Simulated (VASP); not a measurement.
# Cr2B3 (P6/mmm) in VASP: further runs

The runs below take Cr2B3 through single point, relaxation of cell and atoms, with PBE.

Program: VASP 6.6.1. These are calculated values, not measurements. Logs are shortened: lines on timing, memory, paths and dates and some standing lists are left out, and cuts for length are marked.

**1. The cell of the first run**

It takes space group P6/mmm (No. 191, hexagonal). The conventional cell has a = 3.991 Å, b = 3.991 Å, c = 3.613 Å, α = 90.00°, β = 90.00°, γ = 120.00°. Within 2.8 Å of Cr (site symmetry -6m2) lie 6 B at 2.14 Å and 3 Cr at 2.30 Å. B (site symmetry mmm) has 4 B at 2.00 Å and 4 Cr at 2.14 Å within 2.6 Å.

The cell was built from a structure type or drawn by symmetry, and may not be a known phase.

**2. Single point, PBE**

INCAR

```
  PREC = Accurate
  ENCUT = 500
  EDIFF = 1E-6
  ISMEAR = 0
  SIGMA = 0.1
  LREAL = False
  LASPH = True
  NELM = 120
  ALGO = Normal
  ISIF = 2
  LWAVE = False
  LCHARG = False
  GGA = PE
  NBANDS = 24
  GGA_COMPAT = False
```

KPOINTS

```
Automatic mesh
0
Gamma
  6 6 6
```

POSCAR

```
Cr2B3
1.0
    3.9910109370      0.0000000000      0.0000000000
   -1.9955054685      3.4563168582      0.0000000000
    0.0000000000      0.0000000000      3.6127107301
Cr B
2 3
Direct
    0.3333333333      0.6666666667      0.0000000000
    0.6666666667      0.3333333333      0.0000000000
    0.5000000000      0.0000000000      0.5000000000
    0.0000000000      0.5000000000      0.5000000000
    0.5000000000      0.5000000000      0.5000000000
```

Potentials or basis: VASP PAW PBE potentials, release 64 (Cr_pv, B).

Started as:

```bash
cat potpaw_PBE.64/Cr_pv/POTCAR potpaw_PBE.64/B/POTCAR > POTCAR
mpirun -np 1 vasp_std > vasp.out
```

OUTCAR:

```text
PREC = Accurate
   ENCUT = 500
   EDIFF = 1E-6
   ISMEAR = 0
   LREAL = False
   LASPH = True
   NELM = 120
   ISIF = 2
   GGA = PE

 ion  position               nearest neighbor table
   1  0.333  0.667  0.000-   3 2.14   3 2.14   4 2.14   4 2.14   5 2.14   5 2.14   2 2.30   2 2.30
                             2 2.30
   2  0.667  0.333  0.000-   3 2.14   3 2.14   4 2.14   4 2.14   5 2.14   5 2.14   1 2.30   1 2.30
                             1 2.30
   3  0.500  0.000  0.500-   4 2.00   5 2.00   5 2.00   4 2.00   1 2.14   2 2.14   1 2.14   2 2.14

   4  0.000  0.500  0.500-   3 2.00   3 2.00   5 2.00   5 2.00   1 2.14   2 2.14   1 2.14   2 2.14

   5  0.500  0.500  0.500-   3 2.00   3 2.00   4 2.00   4 2.00   1 2.14   2 2.14   1 2.14   2 2.14

  LATTYP: Found a hexagonal cell.
 ALAT       =     3.9910109370
 C/A-ratio  =     0.9052119343

  Lattice vectors:

 A1 = (   3.9910109370,   0.0000000000,   0.0000000000)
 A2 = (  -1.9955054685,   3.4563168582,   0.0000000000)
 A3 = (   0.0000000000,   0.0000000000,   3.6127107301)

Analysis of symmetry for initial positions (statically):
=====================================================================
 Subroutine PRICEL returns:
 Original cell was already a primitive cell.

 Routine SETGRP: Setting up the symmetry group for a
 hexagonal supercell.

 Subroutine GETGRP returns: Found 24 space group operations
 (whereof 24 operations were pure point group operations)
 out of a pool of 24 trial point group operations.

The static configuration has the point symmetry D_6h.

Analysis of symmetry for dynamics (positions and initial velocities):
=====================================================================
 Subroutine PRICEL returns:
 Original cell was already a primitive cell.

 Routine SETGRP: Setting up the symmetry group for a
 hexagonal supercell.

 Subroutine GETGRP returns: Found 24 space group operations
 (whereof 24 operations were pure point group operations)
 out of a pool of 24 trial point group operations.

The dynamic configuration has the point symmetry D_6h.

 Subroutine INISYM returns: Found 24 space group operations
 (whereof 24 operations are pure point group operations),
 and found     1 'primitive' translations

----------------------------------------------------------------------------------------

                                     Primitive cell

  volume of cell :      49.8344

  direct lattice vectors                    reciprocal lattice vectors
     3.991010937  0.000000000  0.000000000     0.250563082  0.144662663  0.000000000
    -1.995505468  3.456316858  0.000000000     0.000000000  0.289325325  0.000000000
     0.000000000  0.000000000  3.612710730     0.000000000  0.000000000  0.276800462

  length of vectors
     3.991010937  3.991010937  3.612710730     0.289325325  0.289325325  0.276800462

  position of ions in fractional coordinates (direct lattice)
     0.333333333  0.666666667  0.000000000
     0.666666667  0.333333333  0.000000000
     0.500000000  0.000000000  0.500000000
     1.000000000  0.500000000  0.500000000
     0.500000000  0.500000000  0.500000000

  ion indices of the primitive-cell ions
   primitive index   ion index
                 1           1
                 2           2
                 3           3
                 4           4
                 5           5

----------------------------------------------------------------------------------------

 KPOINTS: Automatic mesh

Automatic generation of k-mesh.
 Grid dimensions read from file:
 generate k-points for:    6    6    6

 Generating k-lattice:

  Cartesian coordinates                     Fractional coordinates (reciprocal lattice)
     0.041760514  0.024110444  0.000000000     0.166666667 -0.000000000  0.000000000
     0.000000000  0.048220888  0.000000000     0.000000000  0.166666667  0.000000000
     0.000000000  0.000000000  0.046133410     0.000000000  0.000000000  0.166666667

  Length of vectors
     0.048220888  0.048220888  0.046133410

  Shift w.r.t. Gamma in fractional coordinates (k-lattice)
     0.000000000  0.000000000  0.000000000

 Subroutine IBZKPT returns following result:
 ===========================================

 Found     28 irreducible k-points:

 Following reciprocal coordinates:
            Coordinates               Weight
  0.000000  0.000000  0.000000      1.000000
  0.166667 -0.000000  0.000000      6.000000
  0.333333 -0.000000  0.000000      6.000000
  0.500000  0.000000  0.000000      3.000000
  0.166667  0.166667  0.000000      6.000000
  0.333333  0.166667  0.000000     12.000000
[... 16 lines left out ...]
  0.166667 -0.000000  0.500000      6.000000
  0.333333 -0.000000  0.500000      6.000000
 [... further k-points ...]
   k-points           NKPTS =     28   k-points in BZ     NKDIM =     28   number of bands    NBANDS=     24
   number of dos      NEDOS =    301   number of ions     NIONS =      5
   total plane-waves  NPLWV =  25200
   dimension x,y,z NGX =    30 NGY =   30 NGZ =   28
   dimension x,y,z NGXF=    60 NGYF=   60 NGZF=   56
   ions per type =               2   3
   NGX,Y,Z   is equivalent  to a cutoff of  12.50, 12.50, 12.88 a.u.
   NGXF,Y,Z  is equivalent  to a cutoff of  24.99, 24.99, 25.77 a.u.
 SYSTEM =  unknown system
   PREC   = accura    normal or accurate (medium, high low for compatibility)
   ISTART =      0    job   : 0-new  1-cont  2-samecut
   ICHARG =      2    charge: 1-file 2-atom 10-const
   ISPIN  =      1    spin polarized calculation?
   LNONCOLLINEAR =      F non collinear calculations
   LSORBIT =      F    spin-orbit coupling
   LASPH  =      T    aspherical Exc in radial PAW
   ENCUT  =  500.0 eV  36.75 Ry    6.06 a.u.   7.28  7.28  6.59*2*pi/ulx,y,z
   NELM   =    120;   NELMIN=  2; NELMDL= -5     # of ELM steps
   EDIFF  = 0.1E-05   stopping-criterion for ELM
   LREAL  =      F    real-space projection
   EDIFFG = 0.1E-04   stopping-criterion for IOM
   NSW    =      0    number of steps for IOM
   IBRION =     -1    ionic relax: 0-MD 1-quasi-New 2-CG
   NFREE  =      0    steps in history (QN), initial steepest desc. (CG)
   ISIF   =      2    stress and relaxation
   ISYM   =      2    0-nonsym 1-usesym 2-fastsym
   POTIM  = 0.5000    time-step for ionic-motion
   TEBEG  =    0.0;   TEEND  =   0.0 temperature during run
   PSTRESS=    0.0 pullay stress
   NELECT =      33.0000    total number of electrons
   NUPDOWN=      -1.0000    fix difference up-down
   EMIN   =  10.00;   EMAX   =-10.00  energy-range for DOS
   EFERMI =   0.00;   METHOD = LEGACY
   ISMEAR =     0;   SIGMA  =   0.10  broadening in eV -4-tet -1-fermi 0-gaus
   EFERMI_NEDOS =   21; number of points for ismear=-14 and -15
   IALGO  =     38    algorithm
   IMIX   =      4    mixing-type and parameters
     AMIX     =   0.40;   BMIX     =  1.00
     AMIX_MAG =   1.60;   BMIX_MAG =  1.00
  volume/ion in A,a.u.               =       9.97        67.26
  Fermi-wavevector in a.u.,A,eV,Ry     =   1.426931  2.696508 27.703253  2.036132
  Thomas-Fermi vector in A             =   2.547155
   LORBIT       =      0    0 simple, 1 ext, 2 COOP (PROOUT), +10 PAW based schemes
   GGA     = PE    functional components
   LHFCALC =     F    Hartree Fock is set to
   AEXX    =    0.0000 exact exchange contribution
   IVDW    =     0    specifies the selected vdW correction
   LEPSILON=     F    determine dielectric tensor
   LRPA    =     F    only Hartree local field effects (RPA)
 non-spin polarized calculation
 Gauss-broadening in eV      SIGMA  =   0.10
  energy-cutoff  :      500.00
  volume of cell :       49.83
 maximum number of plane-waves:      1310
 NGX is ok and might be reduce to    30
   NGX = 15   NGY = 15   NGZ = 13

 number of electron      33.0000014 magnetization

 Free energy of the ion-electron system (eV)
  ---------------------------------------------------
  ext. energy  EPLUGINS =         0.00000000
  ---------------------------------------------------
  free energy    TOTEN  =       -37.86035994 eV

  energy without entropy =      -37.84510991  energy(sigma->0) =      -37.85273492

 E-fermi :   7.1322     XC(G=0): -11.9768

 val. band max:        7.1240558945   @ k =   0.5000   0.0000   0.5000
 cond. band min:       7.1559363361   @ k =   0.1667  -0.0000   0.3333
 fundamental gap:      0.0318804416
 Fermi energy:         7.1322448379

 k-point     1 :       0.0000    0.0000    0.0000
  band No.  band energies     occupation
      1     -36.0367      2.00000
      2     -36.0367      2.00000
      3     -35.9389      2.00000
      4     -35.7103      2.00000
      5     -35.2977      2.00000
      6     -35.2977      2.00000
[... 16 lines left out ...]
     23      10.9708      0.00000
     24      13.8683      0.00000

 k-point     2 :       0.1667   -0.0000    0.0000
  band No.  band energies     occupation
      1     -36.0535      2.00000
      2     -36.0016      2.00000
      3     -35.9254      2.00000
      4     -35.7238      2.00000
      5     -35.3347      2.00000
      6     -35.2799      2.00000
[... 16 lines left out ...]
     23      11.0176      0.00000
     24      13.9157      0.00000

 k-point     3 :       0.3333   -0.0000    0.0000
  band No.  band energies     occupation
      1     -36.0850      2.00000
      2     -35.9164      2.00000
      3     -35.8907      2.00000
      4     -35.7588      2.00000
      5     -35.4237      2.00000
      6     -35.2464      2.00000
[... 16 lines left out ...]
     23      11.8524      0.00000
     24      13.0407      0.00000
[... 514 lines left out ...]
 k-point    23 :       0.1667   -0.0000    0.5000
  band No.  band energies     occupation
      1     -36.0532      2.00000
      2     -36.0012      2.00000
      3     -35.9452      2.00000
      4     -35.7450      2.00000
      5     -35.3333      2.00000
      6     -35.2785      2.00000
[... 16 lines left out ...]
     23      11.0542      0.00000
     24      12.6239      0.00000

 k-point    24 :       0.3333   -0.0000    0.5000
  band No.  band energies     occupation
      1     -36.0845      2.00000
      2     -35.9157      2.00000
      3     -35.9107      2.00000
      4     -35.7797      2.00000
      5     -35.4226      2.00000
      6     -35.2451      2.00000
[... 16 lines left out ...]
     23      10.3297      0.00000
     24      12.9192      0.00000

 [... further k-points ...]
[... 5 lines left out ...]
  --------------------------------------------------------------------------------------
  -------------------------------------------------------------------------------------
  Total        0.0157777      0.0157777      0.0952225      0.0000000     -0.0000000      0.0000000
  in kB        0.5072514      0.5072514      3.0614026      0.0000000     -0.0000000      0.0000000
  external PRESSURE =       1.3586351 kB  Pullay stress =       0.0000000 kB

 VOLUME and BASIS-vectors are now :
 -----------------------------------------------------------------------------
  energy-cutoff  :      500.00
  volume of cell :       49.83
      direct lattice vectors                 reciprocal lattice vectors
     3.991010937  0.000000000  0.000000000     0.250563082  0.144662663  0.000000000
    -1.995505468  3.456316858  0.000000000     0.000000000  0.289325325  0.000000000
     0.000000000  0.000000000  3.612710730     0.000000000  0.000000000  0.276800462

 POSITION                                       TOTAL-FORCE (eV/Angst)
 -----------------------------------------------------------------------------------
     -0.00000      2.30421      0.00000        -0.000000      0.000000      0.000000
      1.99551      1.15211      0.00000        -0.000000      0.000000      0.000000
      1.99551      0.00000      1.80636         0.000000      0.000000      0.000000
     -0.99775      1.72816      1.80636         0.000000      0.000000      0.000000
      0.99775      1.72816      1.80636         0.000000      0.000000      0.000000
 -----------------------------------------------------------------------------------
    total drift:                               -0.000000      0.000000      0.000000

  FREE ENERGIE OF THE ION-ELECTRON SYSTEM (eV)
  ---------------------------------------------------
  free  energy   TOTEN  =       -37.8603599384 eV

  energy  without entropy=      -37.8451099075  energy(sigma->0) =      -37.85273492
```

Wall time 63 s (1 thread of AMD EPYC 7R13, shared host); peak memory 0.14 GiB.

Results:

```
Free energy            : -37.8604 eV
Pressure               : 0.1 GPa
Band gap on the k mesh : zero (an odd number of electrons rules out a gap without spin polarisation)
```

Caveat: the run has no spin polarisation. Spin polarisation is off, so any magnetic state and its effect on volume and gap are missing.

**3. Relaxation of cell and atoms, PBE**

INCAR

```
SYSTEM = Cr2B3
PREC = Accurate
ENCUT = 500
EDIFF = 1E-7
ISMEAR = 0
SIGMA = 0.1
LREAL = .FALSE.
LASPH = .TRUE.
NELM = 120
ALGO = Normal
ISIF = 3
LWAVE = .FALSE.
LCHARG = .FALSE.
GGA = PE
IBRION = 2
NSW = 90
EDIFFG = -0.04
GGA_COMPAT = .FALSE.
NELMIN = 4
```

KPOINTS

```
regular mesh
0
G
  6 6 6
  0 0 0
```

POSCAR is that of step 2.

Potentials or basis: VASP PAW PBE potentials, release 64 (Cr_pv, B).

Started as:

```bash
cat potpaw_PBE.64/Cr_pv/POTCAR potpaw_PBE.64/B/POTCAR > POTCAR
mpirun -np 1 vasp_std > vasp.out
```

OUTCAR:

```text
SYSTEM = Cr2B3
   PREC = Accurate
   ENCUT = 500
   EDIFF = 1E-7
   ISMEAR = 0
   LREAL = .FALSE.
   LASPH = .TRUE.
   NELM = 120
   ISIF = 3
   GGA = PE
   IBRION = 2
   NSW = 90
   EDIFFG = -0.04
   NELMIN = 4

 ion  position               nearest neighbor table
   1  0.333  0.667  0.000-   3 2.14   3 2.14   4 2.14   4 2.14   5 2.14   5 2.14   2 2.30   2 2.30
                             2 2.30
   2  0.667  0.333  0.000-   3 2.14   3 2.14   4 2.14   4 2.14   5 2.14   5 2.14   1 2.30   1 2.30
[... 765 lines left out ...]
  -------------------------------------------------------------------------------------
  Total       -0.0064167     -0.0064167      0.0793741      0.0000000      0.0000000      0.0000000
  in kB       -0.2062961     -0.2062961      2.5518758      0.0000000      0.0000000      0.0000000
  external PRESSURE =       0.7130945 kB  Pullay stress =       0.0000000 kB

 VOLUME and BASIS-vectors are now :
 -----------------------------------------------------------------------------
  energy-cutoff  :      500.00
  volume of cell :       49.83
      direct lattice vectors                 reciprocal lattice vectors
     3.991010937  0.000000000  0.000000000     0.250563082  0.144662663  0.000000000
    -1.995505468  3.456316858  0.000000000     0.000000000  0.289325325  0.000000000
     0.000000000  0.000000000  3.612710730     0.000000000  0.000000000  0.276800462

 POSITION                                       TOTAL-FORCE (eV/Angst)
 -----------------------------------------------------------------------------------
     -0.00000      2.30421      0.00000        -0.000000      0.000000      0.000000
      1.99551      1.15211      0.00000         0.000000     -0.000000      0.000000
      1.99551      0.00000      1.80636         0.000000      0.000000      0.000000
     -0.99775      1.72816      1.80636         0.000000      0.000000      0.000000
      0.99775      1.72816      1.80636        -0.000000      0.000000      0.000000
 -----------------------------------------------------------------------------------
    total drift:                               -0.000000      0.000000      0.000000

  FREE ENERGIE OF THE ION-ELECTRON SYSTEM (eV)
  ---------------------------------------------------
  free  energy   TOTEN  =       -37.8603597001 eV

  energy  without entropy=      -37.8451089292  energy(sigma->0) =      -37.85273431

 reached required accuracy - stopping structural energy minimisation
```

OSZICAR:

```text
N       E                     dE             d eps       ncg     rms          rms(c)
DAV:   1     0.326452460395E+03    0.32645E+03   -0.18313E+04  1120   0.174E+03
DAV:   2    -0.176814612584E+02   -0.34413E+03   -0.33510E+03  1128   0.498E+02
DAV:   3    -0.444240972275E+02   -0.26743E+02   -0.25616E+02  1580   0.128E+02
DAV:   4    -0.452017091651E+02   -0.77761E+00   -0.70903E+00  1316   0.201E+01
DAV:   5    -0.452270629437E+02   -0.25354E-01   -0.25283E-01  1504   0.333E+00    0.288E+01
DAV:   6    -0.456465893950E+02   -0.41953E+00   -0.17224E+02  1464   0.109E+02    0.225E+01
DAV:   7    -0.380305856054E+02    0.76160E+01   -0.63977E+01  1468   0.716E+01    0.571E+00
DAV:   8    -0.378972013786E+02    0.13338E+00   -0.21039E+00  1304   0.121E+01    0.214E+00
DAV:   9    -0.378636026555E+02    0.33599E-01   -0.26890E-01  1508   0.427E+00    0.871E-01
DAV:  10    -0.378604073271E+02    0.31953E-02   -0.38272E-02  1500   0.173E+00    0.199E-01
DAV:  11    -0.378603656342E+02    0.41693E-04   -0.44283E-03  1516   0.599E-01    0.976E-02
DAV:  12    -0.378603622921E+02    0.33421E-05   -0.56291E-04  1520   0.230E-01    0.319E-02
DAV:  13    -0.378603597117E+02    0.25804E-05   -0.56461E-05  1532   0.794E-02    0.596E-03
DAV:  14    -0.378603597848E+02   -0.73024E-07   -0.26217E-06  1416   0.130E-02    0.431E-03
DAV:  15    -0.378603596543E+02    0.13047E-06   -0.41229E-07  1176   0.460E-03    0.740E-04
DAV:  16    -0.378603597001E+02   -0.45840E-07   -0.21523E-08   704   0.124E-03
   1 F= -.37860360E+02 E0= -.37852734E+02  d E =-.378604E+02
```

Run time: 69 s. Hardware: 1 thread of AMD EPYC 7R13, shared host; peak memory 0.14 GiB.

What came out:

```yaml
Free_energy: -37.8604 eV
Pressure_after_relaxing: 0.1 GPa
Band_gap_on_the_k_mesh: zero (an odd number of electrons rules out a gap without spin polarisation)
```

Stress tensor (GPa, compression positive):
```
-0.02  0.00  0.00
 0.00 -0.02  0.00
 0.00  0.00  0.26
```

Final structure:
```cif
data_structure
_symmetry_space_group_name_H-M 'P 1'
_symmetry_Int_Tables_number 1
_cell_length_a 3.9910
_cell_length_b 3.9910
_cell_length_c 3.6127
_cell_angle_alpha 90.000
_cell_angle_beta 90.000
_cell_angle_gamma 120.000
_cell_volume 49.83
loop_
_atom_site_label
_atom_site_type_symbol
_atom_site_fract_x
_atom_site_fract_y
_atom_site_fract_z
_atom_site_occupancy
Cr1 Cr 0.33333 0.66667 0.00000 1
Cr2 Cr 0.66667 0.33333 0.00000 1
B1 B 0.50000 0.00000 0.50000 1
B2 B 0.00000 0.50000 0.50000 1
B3 B 0.50000 0.50000 0.50000 1
```

Levels at points of the mesh, in eV from the Fermi level:
| k point | band 14 | band 15 | band 16 | band 17 | band 18 | band 19 | band 20 |
| --- | --- | --- | --- | --- | --- | --- | --- |
| (0.00, 0.00, 0.00) | -2.58 | -2.13 | -2.13 | 0.72 | 0.72 | 1.53 | 1.53 |
| (0.50, 0.00, 0.00) | -1.99 | -1.76 | -1.67 | 1.22 | 1.53 | 2.47 | 2.54 |
| (0.00, 0.00, 0.50) | -1.91 | -1.35 | -1.35 | -0.50 | -0.50 | 0.42 | 2.97 |
| (0.50, 0.00, 0.50) | -1.93 | -1.03 | -0.24 | -0.01 | 0.18 | 1.37 | 1.87 |

Caveat: the relaxation stopped at its first step, so nothing moved; the run has no spin polarisation. Spin polarisation is off, so any magnetic state and its effect on volume and gap are missing.
